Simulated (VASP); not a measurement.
Cr (bcc, set up for AFM order): the bulk modulus from VASP (plane waves, PAW) at several levels of theory. Static lattice, third-order Birch-Murnaghan fit over five volumes. Antiferromagnetic moments are present with PBE (1.1 μB per atom), PBE-D3(BJ) (0.9), RPBE (1.5) and r2SCAN (2.7). With LDA, PBEsol, AM05 and rev-vdW-DF2 the cell is non-magnetic, so those rows give the bulk modulus of non-magnetic Cr.

```
level        bulk modulus (GPa)
-----------  ------------------
LDA                         299
PBE                         182
PBEsol                      285
RPBE                        136
AM05                        285
PBE-D3(BJ)                  210
rev-vdW-DF2                 271
r2SCAN                      104
```

The cell of the LDA run:

Space group Im-3m (No. 229); a = b = c = 2.7893 Å, α = β = γ = 90.00°

```csv
atom,site,symmetry,x,y,z
Cr,2a,m-3m,0.0000,0.0000,0.0000
```

Only levels that ran to the end are used. Left out are those held back, those with too coarse a band path, GW runs whose mesh misses a band edge, hybrids' fits of cells that aren't cubic and levels without matching references; a question may draw on a part of the rest.
